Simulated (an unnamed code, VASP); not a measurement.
# Li (110) in two plane-wave programs

Aim: how closely do two programs agree when they are given the same cell, functional and k mesh? The cell is taken from a series of runs on this material, whose earlier steps may have relaxed, scaled, displaced or heated it; both programs get it as it stands.

Program: the unnamed code. Level of theory: plane waves, with VASP 6.6.1 beside it; HSE06. Results are calculated unless marked as measured.

### Step 1. The starting structure

The cell holds 5 atoms: 5 Li. Cell: a = 3.022 Å, b = 3.022 Å, c = 22.871 Å, α = 90.0°, β = 90.0°, γ = 109.5°. Vacuum lies along c.

### Step 2. VASP: single point, HSE06

A single point takes one fixed geometry, so differences don't come from the geometry; what else differs is listed under the comparison.

Lines of VASP's logs that name or quote its potential files are left out.

The run reads the wave functions of an earlier VASP run, which isn't shown here.

File INCAR:

```
SYSTEM = Li
PREC = Accurate
ENCUT = 650
EDIFF = 1E-06
NELM = 100
ISMEAR = -1
SIGMA = 0.1
LREAL = .FALSE.
ALGO = Normal
LHFCALC = .TRUE.
AEXX = 0.25
GGA = PE
HFSCREEN = 0.208
LASPH = .TRUE.
NBANDS = 13
PRECFOCK = Fast
LORBIT = 11
LWAVE = .FALSE.
LCHARG = .FALSE.
KPAR = 8
ISIF = 2
LDIPOL = .TRUE.
IDIPOL = 3
DIPOL = 0.5 0.5 0.5
LVHAR = .TRUE.
```

File POSCAR:

```
Li
1.0
    3.0224286592      0.0000000000      0.0000000000
   -1.0074762197      2.8495730674      0.0000000000
    0.0000000000      0.0000000000     22.8712106654
Li
5
Direct
    0.0000000000      0.0000000000      0.2842000843
    0.5000000000      0.5000000000      0.3921000422
    0.0000000000      0.0000000000      0.5000000000
    0.5000000000      0.5000000000      0.6078999578
    0.0000000000      0.0000000000      0.7157999157
```

File KPOINTS:

```
Automatic mesh
0
Gamma
8 8 1
0 0 0
```

PAW data sets: Li_sv (PBE family, release 64).

Run with:

```sh
$ mpirun -np 8 vasp_std
```

Numbers of over 12 decimals in the logs are rounded to 6 here.

Log:

```text
[banner, memory and clock lines left out]
running    8 mpi-ranks, on    1 nodes
 distrk:  each k-point on    1 cores,    8 groups
 distr:  one band on    1 cores,    1 groups

 POSCAR found type information on POSCAR Li
 POSCAR found :  1 types and       5 ions
|                                                                             |
|           W    W    AA    RRRRR   N    N  II  N    N   GGGG   !!!           |
|           W    W   A  A   R    R  NN   N  II  NN   N  G    G  !!!           |
|           W    W  A    A  R    R  N N  N  II  N N  N  G       !!!           |
|           W WW W  AAAAAA  RRRRR   N  N N  II  N  N N  G  GGG   !            |
|           WW  WW  A    A  R   R   N   NN  II  N   NN  G    G                |
|           W    W  A    A  R    R  N    N  II  N    N   GGGG   !!!           |
|                                                                             |
|     For optimal performance we recommend to set                             |
|       NCORE = 2 up to number-of-cores-per-socket                            |
|     NCORE specifies how many cores store one orbital (NPAR=cpu/NCORE).      |
|     This setting can greatly improve the performance of VASP for DFT.       |
|     The default, NCORE=1 might be grossly inefficient on modern             |
|     multi-core architectures or massively parallel machines. Do your        |
|     Unfortunately you need to use the default for GW and RPA                |
|     calculations (for HF NCORE is supported but not extensively tested      |
|     yet).                                                                   |
|                                                                             |

 LDA part: xc-table for (Slater+PW92), standard interpolation
 found WAVECAR, reading the header
 POSCAR, INCAR and KPOINTS ok, starting setup
 FFT: planning ... GRIDC
 FFT: planning ... GRID_SOFT
 FFT: planning ... GRID
 reading WAVECAR
 the WAVECAR file was read successfully
 initial charge from wavefunction
 entering main loop
       N       E                     dE             d eps       ncg     rms          rms(c)
DAV:   1    -0.937033571293E+01   -0.93703E+01   -0.32023E-01   596   0.618E+00    0.147E-01
DAV:   2    -0.937413694113E+01   -0.38012E-02   -0.35478E-02   824   0.155E+00    0.925E-02
DAV:   3    -0.937382220690E+01    0.31473E-03   -0.88021E-04   866   0.333E-01    0.580E-02
DAV:   4    -0.937361957861E+01    0.20263E-03   -0.78691E-05   868   0.719E-02    0.333E-02
DAV:   5    -0.937355215091E+01    0.67428E-04   -0.93338E-05   935   0.586E-02    0.175E-02
DAV:   6    -0.937354049845E+01    0.11652E-04   -0.17507E-05   995   0.305E-02    0.104E-02
DAV:   7    -0.937353566002E+01    0.48384E-05   -0.54309E-06   672   0.168E-02    0.611E-03
DAV:   8    -0.937353514148E+01    0.51854E-06   -0.34617E-06   590   0.137E-02
   1 F= -.93735351E+01 E0= -.93339807E+01  d E =-.791089E-01
```

OUTCAR, selected parts (step 2):

```text
ion  position               nearest neighbor table
   1  0.000  0.000  0.284-
   2  0.500  0.500  0.392-
   3  0.000  0.000  0.500-
   4  0.500  0.500  0.608-
   5  0.000  0.000  0.716-

  LATTYP: Found a base centered orthorhombic cell.
 ALAT       =     3.4900000000
 B/A-ratio  =     1.4142135624
 C/A-ratio  =     6.5533554915

 Subroutine GETGRP returns: Found  8 space group operations
 (whereof  8 operations were pure point group operations)

The static configuration has the point symmetry D_2h.

 Found     21 irreducible k-points:

   k-points           NKPTS =     21   k-points in BZ     NKDIM =     64   number of bands    NBANDS=     13

   dimension x,y,z NGX =    28 NGY =   28 NGZ =  192
   dimension x,y,z NGXF=    56 NGYF=   56 NGZF=  384

   ENCUT  =  650.0 eV  47.77 Ry    6.91 a.u.   6.28  6.28 47.54*2*pi/ulx,y,z

   NELECT =      15.0000    total number of electrons

 k-points in reciprocal lattice and weights: Automatic mesh
   0.00000000  0.00000000  0.00000000       0.016
   0.12500000 -0.00000000  0.00000000       0.062
   0.25000000 -0.00000000  0.00000000       0.062
   0.37500000 -0.00000000  0.00000000       0.062
   0.50000000 -0.00000000  0.00000000       0.031
   0.12500000  0.12500000  0.00000000       0.031
   0.25000000  0.12500000  0.00000000       0.062
   0.37500000  0.12500000  0.00000000       0.062
   0.50000000  0.12500000  0.00000000       0.062
[...]
-0.37500000  0.37500000  0.00000000       0.031
   0.50000000  0.50000000  0.00000000       0.016

  exchange ACFDT corr.  =         0.00000000  see jH, gK, PRB 81, 115126

 dipolmoment           0.000000      0.000000      0.000000 electrons x Angstroem

 average (electrostatic) potential at core
       1 -61.6625       2 -61.2119       3 -61.1559       4 -61.2119       5 -61.6625

 E-fermi :  -1.0518

 k-point     1 :       0.0000    0.0000    0.0000
  band No.  band energies     occupation
    ...
      6      -5.2320      2.00000
      7      -4.7697      2.00000
      8      -3.8926      2.00000
      9      -2.6740      2.00000
     10      -1.3252      1.87804
     11      -0.7046      0.06025
     12       1.6491      0.00000
     13       2.3821      0.00000

 k-point     2 :       0.1250   -0.0000    0.0000
  band No.  band energies     occupation
    ...
      6      -4.9614      2.00000
      7      -4.4983      2.00000
      8      -3.6192      2.00000
      9      -2.3959      2.00000
     10      -1.0417      0.94956
     11      -0.3913      0.00270
     12       1.9072      0.00000
     13       2.6489      0.00000

 k-point     3 :       0.2500   -0.0000    0.0000
  band No.  band energies     occupation
    ...
      5     -51.3361      2.00000
      6      -4.1468      2.00000
      7      -3.6870      2.00000
      8      -2.8145      2.00000
      9      -1.6007      1.99177
     10      -0.2439      0.00062
     11       0.5352      0.00000
     12       2.5362      0.00000
     13       3.4675      0.00000

  Total       -0.1666560     -0.3621878     -0.6498813     -0.2765237      0.0000000      0.0000000
  in kB       -1.3555218     -2.9459091     -5.2859085     -2.2491473      0.0000000      0.0000000
  external PRESSURE =      -3.1957798 kB  Pullay stress =       0.0000000 kB

  energy-cutoff  :      650.00
  volume of cell :      196.98
      direct lattice vectors                 reciprocal lattice vectors
     3.022428659  0.000000000  0.000000000     0.330859753  0.116976588  0.000000000
    -1.007476220  2.849573067  0.000000000     0.000000000  0.350929763  0.000000000
     0.000000000  0.000000000 22.871210665     0.000000000  0.000000000  0.043723090

 POSITION                                       TOTAL-FORCE (eV/Angst)
 -----------------------------------------------------------------------------------
      0.00000      0.00000      6.50000         0.000000      0.000000      0.079336
      1.00748      1.42479      8.96780        -0.000000      0.000000     -0.061454
      0.00000      0.00000     11.43561         0.000000      0.000000     -0.000000
      1.00748      1.42479     13.90341        -0.000000     -0.000000      0.061454
      0.00000      0.00000     16.37121         0.000000      0.000000     -0.079336
 -----------------------------------------------------------------------------------
    total drift:                               -0.000000      0.000000      0.000000

  FREE ENERGIE OF THE ION-ELECTRON SYSTEM (eV)
  ---------------------------------------------------
  free  energy   TOTEN  =        -9.3735351415 eV

  energy  without entropy=       -9.2944262771  energy(sigma->0) =       -9.33398071

 vacuum level on the upper side and lower side of the slab         2.178         2.178

 total charge
# of ion       s       p       d       tot
------------------------------------------
    1        2.033   0.034   0.000   2.067
    2        2.029   0.043   0.000   2.072
    3        2.030   0.043   0.000   2.073
    4        2.029   0.043   0.000   2.072
    5        2.033   0.034   0.000   2.067
--------------------------------------------------
tot         10.155   0.197   0.000  10.351

[... 3 further parts left out ...]
```

[end of part 1 of 2]

[Lines on the potential files, build, host, timing and source positions are cut from VASP's logs without a mark.]

[Logs are printed without paths, hosts, clocks, repeated set-up lines and the standing remarks that a program may print on its own settings, such as how far it seeks lower states.]

[Hosts, paths, dates, database ids (printed as entryN), source tags and the programs' standing remarks are cut or masked in the printed files.]

[VASP runs that did not converge can be left out without a line of their own.]
